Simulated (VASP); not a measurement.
Level of theory: r2SCAN meta-GGA, VASP's PBE PAW potentials (set 64) (plane waves; VASP).

VASP input:

INCAR:
```
ALGO = Normal
EDIFF = 1E-7
ENCUT = 600
ISIF = 2
ISMEAR = 1
LASPH = .True.
LCHARG = .False.
LMAXMIX = 4
LMIXTAU = .True.
LREAL = .False.
LWAVE = .False.
METAGGA = R2SCAN
NELM = 100
PREC = Accurate
SIGMA = 0.1
SYSTEM = TiN
```

File POSCAR:
```
TiN
1
    0.0000000000     2.1200000000     2.1200000000
    2.1200000000     0.0000000000     2.1200000000
    2.1200000000     2.1200000000     0.0000000000
Ti N
1 1
Direct
  0.0000000000   0.0000000000   0.0000000000
  0.5000000000   0.5000000000   0.5000000000
```

### KPOINTS
```
K-points
0
gamma
14 14 14
```

POTCAR, in this order: Ti_sv N (PBE.64 set). Program: vasp_std.

**Question.** What does the run give for the energy per atom (σ→0), band gap (on the k-mesh)?

**Answer.** 
The energy per atom (σ→0) is -13.006 eV/atom and the band gap (on the k-mesh) is none (metal, semimetal or under 0.01 eV).

### OSZICAR
```
...
DAV:  16    -0.260127375634E+02   -0.49118E-05   -0.79103E-06  3256   0.275E-02    0.460E-03
DAV:  17    -0.260127299270E+02    0.76364E-05   -0.11927E-06  2592   0.174E-02    0.298E-03
DAV:  18    -0.260127316328E+02   -0.17058E-05   -0.68164E-07  2744   0.115E-02    0.111E-03
DAV:  19    -0.260127295827E+02    0.20501E-05   -0.94965E-08  1264   0.491E-03    0.674E-04
DAV:  20    -0.260127297253E+02   -0.14262E-06   -0.20732E-08  1260   0.171E-03    0.488E-04
DAV:  21    -0.260127301344E+02   -0.40907E-06   -0.50553E-09  1252   0.977E-04    0.336E-04
DAV:  22    -0.260127300746E+02    0.59807E-07   -0.29422E-09  1260   0.670E-04
   1 F= -.26012730E+02 E0= -.26012549E+02  d E =-.543835E-03
```

The compound is TiN in the rock salt structure. The cell was not relaxed at this level. The electron count is odd and the run is not spin-polarised, which forces a metal.
